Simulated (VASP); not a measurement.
Calculation: PBE GGA with D4 dispersion, VASP's PBE PAW potentials (set 64) (plane waves; VASP 6.6.1).

The input files of a VASP run:

**KPOINTS**
```
k-points along high-symmetry lines
15
Line-mode
Reciprocal
  0.000000   0.000000   0.000000 ! GAMMA
  0.000000   0.500000   0.000000 ! X

  0.000000   0.500000   0.000000 ! X
  0.500000   0.500000   0.000000 ! M

  0.500000   0.500000   0.000000 ! M
  0.000000   0.000000   0.000000 ! GAMMA

  0.000000   0.000000   0.000000 ! GAMMA
  0.500000   0.500000   0.500000 ! R

  0.500000   0.500000   0.500000 ! R
  0.000000   0.500000   0.000000 ! X

  0.500000   0.500000   0.500000 ! R
  0.500000   0.500000   0.000000 ! M
```

INCAR:
```
SYSTEM = Cr
PREC = Accurate
ENCUT = 520
EDIFF = 1E-7
NELM = 100
ALGO = Normal
LREAL = .FALSE.
LASPH = .TRUE.
ISMEAR = 0
SIGMA = 0.05
GGA = PE
IVDW = 13
LMAXMIX = 4
ISPIN = 2
MAGMOM = 0.9 -0.9
LORBIT = 11
LWAVE = .FALSE.
LCHARG = .FALSE.
ICHARG = 11
```

### POSCAR
```
Cr
1
    2.8382040413     0.0000000000     0.0000000000
    0.0000000000     2.8382040413     0.0000000000
    0.0000000000     0.0000000000     2.8382040413
Cr
2
Direct
  0.0000000000   0.0000000000   0.0000000000
  0.5000000000   0.5000000000   0.5000000000
```

POTCAR, in this order: Cr_pv (PBE.64 set). Program: vasp_std. Read from the step before: CHGCAR.

Output of the run:

### OUTCAR
```
 ion  position               nearest neighbor table
   1  0.000  0.000  0.000-   2 2.46   2 2.46   2 2.46   2 2.46   2 2.46   2 2.46   2 2.46   2 2.46
  LATTYP: Found a simple cubic cell.
 ALAT       =     2.8382040413
 Subroutine PRICEL returns following result:
  LATTYP: Found a body centered cubic cell.
 ALAT       =     2.8382040413
 Subroutine GETGRP returns: Found 48 space group operations
The static configuration has the point symmetry O_h .
The dynamic configuration has the point symmetry O_h .
The overall configuration has the point symmetry O_h .
 Subroutine INISYM returns: Found 48 space group operations
   k-points           NKPTS =     90   k-points in BZ     NKDIM =     90   number of bands    NBANDS=     16
   number of dos      NEDOS =    301   number of ions     NIONS =      2
   total plane-waves  NPLWV =  13824
   dimension x,y,z NGX =    24 NGY =   24 NGZ =   24
   dimension x,y,z NGXF=    48 NGYF=   48 NGZF=   48
   ions per type =               2
   PREC   = accura    normal or accurate (medium, high low for compatibility)
   ISTART =      0    job   : 0-new  1-cont  2-samecut
   ICHARG =     11    charge: 1-file 2-atom 10-const
   ISPIN  =      2    spin polarized calculation?
   LNONCOLLINEAR =      F non collinear calculations
   LSORBIT =      F    spin-orbit coupling
   INIWAV =      1    electr: 0-lowe 1-rand  2-diag
...
```

### OSZICAR
```
       N       E                     dE             d eps       ncg     rms          rms(c)
DAV:   1     0.227612973814E+03    0.22761E+03   -0.14851E+04  5776   0.188E+03
DAV:   2    -0.118842731709E+02   -0.23950E+03   -0.23743E+03  6272   0.496E+02
DAV:   3    -0.190641251314E+02   -0.71799E+01   -0.70849E+01  7224   0.983E+01
DAV:   4    -0.191854289812E+02   -0.12130E+00   -0.12126E+00  7472   0.119E+01
DAV:   5    -0.191887304266E+02   -0.33014E-02   -0.33014E-02  8056   0.142E+00
DAV:   6    -0.191887999651E+02   -0.69538E-04   -0.69538E-04  7608   0.166E-01
DAV:   7    -0.191888010013E+02   -0.10362E-05   -0.10364E-05  7024   0.160E-02
DAV:   8    -0.191888010168E+02   -0.15466E-07   -0.16788E-07  4168   0.179E-03
   1 F= -.20094844E+02 E0= -.20093469E+02  d E =-.274922E-02  mag=     0.0000
```

File OUTCAR:
```



 magnetization (x)

# of ion       s       p       d       tot
------------------------------------------
    1        0.007   0.013   0.767   0.787
    2       -0.007  -0.013  -0.767  -0.787
--------------------------------------------------
tot          0.000   0.000   0.000   0.000
```
(Selected blocks of OUTCAR.)

File OUTCAR:
```
 val. band max:       11.2369102963   @ k =   0.5000   0.5000   0.1429

 cond. band min:      11.2640899119   @ k =   0.0000   0.4286   0.0000



 spin component 1

 k-point     1 :       0.0000    0.0000    0.0000
  band No.  band energies     occupation
      1     -32.4043      1.00000
      2     -32.4043      1.00000
      3     -32.4043      1.00000
      4     -31.2771      1.00000
      5     -31.2771      1.00000
      6     -31.2771      1.00000
      7       3.2335      1.00000
      8       6.7613      1.00000
      9       6.7613      1.00000
     10      10.1895      1.00000
     11      10.1895      1.00000
     12      10.1895      1.00000
     13      12.3533      0.00000
     14      12.3533      0.00000
     15      13.7376      0.00000
     16      13.7376      0.00000

 k-point     2 :       0.0000    0.0357    0.0000
  band No.  band energies     occupation
      1     -32.4053      1.00000
      2     -32.4030      1.00000
      3     -32.4030      1.00000
      4     -31.2806      1.00000
      5     -31.2781      1.00000
      6     -31.2781      1.00000
      7       3.2620      1.00000
      8       6.7760      1.00000
      9       6.7780      1.00000
     10      10.1876      1.00000
     11      10.1876      1.00000
     12      10.1987      1.00000
     13      12.3330      0.00000
     14      12.3610      0.00000
     15      13.6991      0.00000
     16      13.6991      0.00000

 k-point     3 :       0.0000    0.0714    0.0000
  band No.  band energies     occupation
      1     -32.4083      1.00000
      2     -32.3991      1.00000
      3     -32.3991      1.00000
      4     -31.2910      1.00000
      5     -31.2812      1.00000
      6     -31.2812      1.00000
      7       3.3472      1.00000
      8       6.8198      1.00000
      9       6.8271      1.00000
     10      10.1822      1.00000
     11      10.1822      1.00000
     12      10.2264      1.00000
...
```

The density is held fixed in this step, so its total energy and stress have no physical meaning. The site moments are summed over the k-points of the path only, so they aren't those of the self-consistent density. The printed band edges are just the highest filled and lowest empty levels on the path, not a gap: a band crosses the Fermi level, and the crystal is a metal.

The compound is Cr in the bcc, AFM order structure. It was relaxed first.
